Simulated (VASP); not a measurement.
Here is the system:

```yaml
crystal:
  lattice:
    - [2.19221, -3.79702, 0.00000]
    - [2.19221, 3.79702, 0.00000]
    - [0.00000, 0.00000, 7.13745]
  atoms:
    - { symbol: Cd, position: [0.66667, 0.33333, 0.50010] }
    - { symbol: Cd, position: [0.33333, 0.66667, 0.00010] }
    - { symbol: Se, position: [0.66667, 0.33333, 0.87590] }
    - { symbol: Se, position: [0.33333, 0.66667, 0.37590] }
```

Calculation: PBE GGA, VASP's PBE PAW potentials (set 64) (plane waves; VASP 6.6.1). Numerical set-up: 480 eV cut-off, 12×12×6 Γ-centred mesh, Gaussian smearing of 0.050 eV, potentials Cd Se.

Each row applies one change to this cell, which was relaxed at other settings and keeps the small stress of the first row; at a fixed cut-off the stress holds a Pulay part, so it need not integrate to ΔE exactly. Stress is in GPa, positive when the cell is compressed; gaps are those on the k-mesh, and 0.00 means metallic.

| change | ΔE (meV/atom) | σxx | σyy | σzz | largest shear component, with its sign (GPa) | gap (eV) |
|---|---|---|---|---|---|---|
| none | 0.0 | 0.23 | 0.23 | 0.44 | 0.00 | 0.55 |
| shear strain γ_xy = +0.5 % with the ions relaxed | 0.0 | 0.26 | 0.26 | 0.39 | -0.07 | 0.54 |
| shear strain γ_xy = -0.5 % with the ions relaxed | 0.0 | 0.26 | 0.26 | 0.39 | 0.07 | 0.54 |
| shear strain γ_xy = +1.0 % with the ions relaxed | 0.1 | 0.26 | 0.26 | 0.39 | -0.15 | 0.53 |
| shear strain γ_xy = -1.0 % with the ions relaxed | 0.1 | 0.26 | 0.26 | 0.39 | 0.15 | 0.53 |

The ions were not relaxed again in the first row, so the shift in σxx, σyy and σzz, nearly the same in every shear row, comes mainly from letting them relax at these settings, not from the shear. Failed runs are left out, and for metals the shear rows, which the mesh's noise covers.

The compound is CdSe in the wurtzite structure.
